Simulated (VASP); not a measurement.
OSZICAR of a VASP run on SnS2 (1T layered):

### OSZICAR
```
       N       E                     dE             d eps       ncg     rms          rms(c)
DAV:   1     0.186156568965E+03    0.18616E+03   -0.11079E+04  1200   0.152E+03
DAV:   2     0.494484844116E+01   -0.18121E+03   -0.17769E+03  1346   0.370E+02
DAV:   3    -0.131745282871E+02   -0.18119E+02   -0.17817E+02  1574   0.114E+02
DAV:   4    -0.136461104525E+02   -0.47158E+00   -0.47120E+00  1493   0.199E+01
DAV:   5    -0.136605946441E+02   -0.14484E-01   -0.14482E-01  1858   0.331E+00    0.875E+00
DAV:   6    -0.131816091879E+02    0.47899E+00   -0.12025E+00  1744   0.125E+01    0.635E+00
DAV:   7    -0.131567078029E+02    0.24901E-01   -0.30828E-01  1573   0.388E+00    0.202E+00
DAV:   8    -0.131559827280E+02    0.72507E-03   -0.29377E-02  1572   0.186E+00    0.657E-01
DAV:   9    -0.131564022160E+02   -0.41949E-03   -0.26246E-03  1525   0.420E-01    0.148E-01
DAV:  10    -0.131563957675E+02    0.64485E-05   -0.33708E-04  1705   0.157E-01    0.783E-02
DAV:  11    -0.131564502650E+02   -0.54498E-04   -0.81528E-05  1407   0.595E-02    0.191E-02
DAV:  12    -0.131564512616E+02   -0.99660E-06   -0.36593E-06  1584   0.154E-02
   1 F= -.13156451E+02 E0= -.13156451E+02  d E =-.168356E-11
```

**Question.** Which electronic solver shows in the log?

**Answer.** It is blocked Davidson (ALGO = Normal, or the opening steps of other solvers). The INCAR had ALGO = Normal.

**Question.** Can the final energy be trusted as converged?

**Answer.** Self-consistency was reached. It stopped with EDIFF = 1E-6, NELM = 100 (PBE GGA, plane waves, VASP's PBE PAW potentials (set 64)).

The compound is SnS2 in the 1T layered structure. The cell was not relaxed at this level.
